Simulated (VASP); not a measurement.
# CdHgS2 (P1) in VASP: single point with PBE

Aim: the single point of CdHgS2 with PBE.

Program: VASP 6.6.1. These are calculated values, not measurements. Logs are shortened: lines on timing, memory, paths and dates and some standing lists are left out, and cuts for length are marked.

## 1. The cell of the first run

The typed cell holds 16 atoms: a = 8.556 Å, b = 8.556 Å, c = 6.021 Å, α = 90.00°, β = 90.00°, γ = 90.00°.

## 2. Single point, PBE

INCAR

```
SYSTEM = CdHgS2
PREC = Accurate
ENCUT = 520
EDIFF = 1E-7
ISMEAR = -1
SIGMA = 0.039
LREAL = Auto
LASPH = .TRUE.
NELM = 60
ALGO = Normal
ISIF = 2
LWAVE = .FALSE.
LCHARG = .FALSE.
GGA = PE
NBANDS = 86
```

KPOINTS

```
Automatic mesh
0
G
  2 2 2
  0 0 0
```

POSCAR

```
CdHgS2
1.0
    8.5564510000      0.0000000000      0.0000000000
    0.0000000000      8.5564510000      0.0000000000
    0.0000000000      0.0000000000      6.0213410000
Cd S Hg
4 8 4
Direct
   -0.0040117100      0.0083566189     -0.0030778858
    0.0069727507      0.5001274477     -0.0023307101
    0.4903999333      0.0014989860      0.0085886184
    0.5122627360      0.5064821852     -0.0056369503
   -0.0257249180      0.2525569304      0.2413527153
    0.2501506758     -0.0048719966      0.7420074698
    0.0051433708      0.7276450248      0.2388735333
    0.2380858606      0.4968904748      0.7533539456
    0.4988770461      0.2553542351      0.2493736860
    0.7482528679     -0.0055575612      0.7597412271
    0.4892886081      0.7471074164      0.2319523176
    0.7510269152      0.5054904189      0.7560790860
    0.2476651827      0.2449869695      0.5100885334
    0.2554251757      0.7503477785      0.4942973666
    0.7501715372      0.2496945287      0.4989722389
    0.7460150242      0.7498217427      0.5045699953
```

Potentials or basis: VASP PAW PBE potentials, release 64 (Cd, S, Hg).

Launch:

```
cat potpaw_PBE.64/Cd/POTCAR potpaw_PBE.64/S/POTCAR potpaw_PBE.64/Hg/POTCAR > POTCAR
mpirun -np 1 vasp_std > vasp.out
```

OUTCAR:

```text
SYSTEM = CdHgS2
   PREC = Accurate
   ENCUT = 520
   EDIFF = 1E-7
   ISMEAR = -1
   LREAL = Auto
   LASPH = .TRUE.
   NELM = 60
   ISIF = 2
   GGA = PE

 ion  position               nearest neighbor table
   1  0.996  0.008  0.997-  10 2.56   5 2.56   6 2.66   7 2.81
   2  0.007  0.500  0.998-   7 2.43   8 2.46   5 2.59  12 2.63
   3  0.490  0.001  0.009-  11 2.56   6 2.61   9 2.61  10 2.67
   4  0.512  0.506  0.994-  12 2.50  11 2.51   9 2.64   8 2.76
   5  0.974  0.253  0.241-  15 2.47   1 2.56   2 2.59  13 2.85
   6  0.250  0.995  0.742-  13 2.55  14 2.57   3 2.61   1 2.66
[... 8 lines left out ...]
  15  0.750  0.250  0.499-   5 2.47   9 2.62  12 2.68  10 2.69
  16  0.746  0.750  0.505-  12 2.58  10 2.60   7 2.74  11 2.74

  LATTYP: Found a simple tetragonal cell.
 ALAT       =     8.5564510000
 C/A-ratio  =     0.7037194510

  Lattice vectors:

 A1 = (   8.5564510000,   0.0000000000,   0.0000000000)
 A2 = (   0.0000000000,   8.5564510000,   0.0000000000)
 A3 = (   0.0000000000,   0.0000000000,   6.0213410000)

Analysis of symmetry for initial positions (statically):
=====================================================================
 Subroutine PRICEL returns:
 Original cell was already a primitive cell.

 Routine SETGRP: Setting up the symmetry group for a
 simple tetragonal supercell.

 Subroutine GETGRP returns: Found  1 space group operations
 (whereof  1 operations were pure point group operations)
 out of a pool of 16 trial point group operations.

The static configuration has the point symmetry C_1 .

Analysis of symmetry for dynamics (positions and initial velocities):
=====================================================================
 Subroutine PRICEL returns:
 Original cell was already a primitive cell.

 Routine SETGRP: Setting up the symmetry group for a
 simple tetragonal supercell.

 Subroutine GETGRP returns: Found  1 space group operations
 (whereof  1 operations were pure point group operations)
 out of a pool of 16 trial point group operations.

The dynamic configuration has the point symmetry C_1 .

 Subroutine INISYM returns: Found  1 space group operations
 (whereof  1 operations are pure point group operations),
 and found     1 'primitive' translations

----------------------------------------------------------------------------------------
[... 106 lines left out ...]
   EDIFFG = 0.1E-05   stopping-criterion for IOM
   NSW    =      0    number of steps for IOM
   IBRION =     -1    ionic relax: 0-MD 1-quasi-New 2-CG
   NFREE  =      0    steps in history (QN), initial steepest desc. (CG)
   ISIF   =      2    stress and relaxation
   ISYM   =      2    0-nonsym 1-usesym 2-fastsym
   POTIM  = 0.5000    time-step for ionic-motion
   TEBEG  =    0.0;   TEEND  =   0.0 temperature during run
   PSTRESS=    0.0 pullay stress
   NELECT =     144.0000    total number of electrons
   NUPDOWN=      -1.0000    fix difference up-down
   EMIN   =  10.00;   EMAX   =-10.00  energy-range for DOS
   EFERMI =   0.00;   METHOD = LEGACY
   ISMEAR =    -1;   SIGMA  =   0.04  broadening in eV -4-tet -1-fermi 0-gaus
   EFERMI_NEDOS =   21; number of points for ismear=-14 and -15
   IALGO  =     38    algorithm
   IMIX   =      4    mixing-type and parameters
     AMIX     =   0.40;   BMIX     =  1.00
     AMIX_MAG =   1.60;   BMIX_MAG =  1.00
  volume/ion in A,a.u.               =      27.55       185.93
  Fermi-wavevector in a.u.,A,eV,Ry     =   1.127463  2.130595 17.295344  1.271172
  Thomas-Fermi vector in A             =   2.264149
   LORBIT       =      0    0 simple, 1 ext, 2 COOP (PROOUT), +10 PAW based schemes
   GGA     = PE    functional components
   LHFCALC =     F    Hartree Fock is set to
   AEXX    =    0.0000 exact exchange contribution
   IVDW    =     0    specifies the selected vdW correction
   LEPSILON=     F    determine dielectric tensor
   LRPA    =     F    only Hartree local field effects (RPA)
 non-spin polarized calculation
  energy-cutoff  :      520.00
  volume of cell :      440.84
 maximum number of plane-waves:     11903
 NGX is ok and might be reduce to    64
   NGX = 31   NGY = 31   NGZ = 23

 number of electron     144.0000007 magnetization

 Free energy of the ion-electron system (eV)
  ---------------------------------------------------
  ext. energy  EPLUGINS =         0.00000000
  ---------------------------------------------------
  free energy    TOTEN  =       -42.02990964 eV

  energy without entropy =      -42.01942557  energy(sigma->0) =      -42.02466761

 E-fermi :   0.9584     XC(G=0):  -8.7522

 val. band max:        0.8557827218   @ k =   0.0000   0.0000   0.0000
 cond. band min:       1.0234661977   @ k =   0.0000   0.0000   0.0000
 fundamental gap:      0.1676834759
 Fermi energy:         0.9583803963

 k-point     1 :       0.0000    0.0000    0.0000
  band No.  band energies     occupation
      1     -11.4106      2.00000
      2     -11.1307      2.00000
      3     -11.1047      2.00000
      4     -10.9416      2.00000
      5     -10.9311      2.00000
      6     -10.8536      2.00000
[... 685 lines left out ...]
     83       6.7221      0.00000
     84       6.7592      0.00000
 [bands above 84 left out]

------------------------ aborting loop because EDIFF is reached ----------------------------------------

  FORCE on cell =-STRESS in cart. coord.  units (eV):
  Direction    XX          YY          ZZ          XY          YZ          ZX
  --------------------------------------------------------------------------------------
  -------------------------------------------------------------------------------------
  Total       -3.3471032     -3.0508825     -3.0563880     -0.0350174      1.1671321     -1.4868010
  in kB      -12.1646364    -11.0880585    -11.1080674     -0.1272663      4.2417984     -5.4035961
  external PRESSURE =     -11.4535874 kB  Pullay stress =       0.0000000 kB

 VOLUME and BASIS-vectors are now :
 -----------------------------------------------------------------------------
  energy-cutoff  :      520.00
  volume of cell :      440.84
      direct lattice vectors                 reciprocal lattice vectors
     8.556451000  0.000000000  0.000000000     0.116870885  0.000000000  0.000000000
     0.000000000  8.556451000  0.000000000     0.000000000  0.116870885  0.000000000
     0.000000000  0.000000000  6.021341000     0.000000000  0.000000000  0.166075962

 POSITION                                       TOTAL-FORCE (eV/Angst)
 -----------------------------------------------------------------------------------
      8.52212      0.07150      6.00281         0.134543     -0.474513      0.158428
      0.05966      4.27932      6.00731        -0.424258     -0.452081     -0.127702
      4.19608      0.01283      0.05172         0.208645      0.208824     -0.114583
      4.38315      4.33369      5.98740        -0.539011     -0.403849     -0.056507
      8.33634      2.16099      1.45327         1.055160     -0.243383     -0.157765
      2.14040      8.51476      4.46788        -0.233609      0.045147      0.383834
[... 8 lines left out ...]
      6.41881      2.13650      3.00448        -0.400014     -0.026141      0.470325
      6.38324      6.41581      3.03819         0.178565      0.041497     -0.281857
 -----------------------------------------------------------------------------------
    total drift:                                0.000943     -0.000243      0.001022

  FREE ENERGIE OF THE ION-ELECTRON SYSTEM (eV)
  ---------------------------------------------------
  free  energy   TOTEN  =       -42.0299096441 eV

  energy  without entropy=      -42.0194255745  energy(sigma->0) =      -42.02466761
```

Run time: 11 min. Hardware: 1 thread of Intel Xeon 8259CL, shared host; peak memory 0.57 GiB.

What came out:

| Property | Result |
| --- | --- |
| Free energy | -42.0299 eV |
| Pressure | -1.1 GPa |
| Largest force | 1.519 eV/Å |
| Band gap on the k mesh | 0.17 eV |

Forces on the atoms (eV/Å):
```
Cd   0.135 -0.475  0.158
Cd  -0.424 -0.452 -0.128
Cd   0.209  0.209 -0.115
Cd  -0.539 -0.404 -0.057
S    1.055 -0.243 -0.158
S   -0.234  0.045  0.384
S   -0.358  1.382  0.521
S    0.857 -0.041 -0.305
S   -0.336 -0.117 -0.141
S   -0.302  0.204 -0.194
S    0.428  0.233  0.376
S    0.072 -0.352 -0.282
Hg  -0.031  0.279 -0.249
Hg  -0.309 -0.282  0.000
Hg  -0.400 -0.026  0.470
Hg   0.179  0.041 -0.282
```

Stress tensor (GPa, compression positive):
```
-1.22 -0.01 -0.54
-0.01 -1.11  0.42
-0.54  0.42 -1.11
```

Caveat: the k points lie up to 0.52 Å⁻¹ apart; the atoms stand as in a frame of molecular dynamics; semilocal functionals underestimate gaps, and a narrow one can read as zero; spin-orbit coupling is left out, which moves the levels of the heavy elements; forces of over 1 eV/Å act on the atoms, so gaps and moduli don't describe the material at rest.
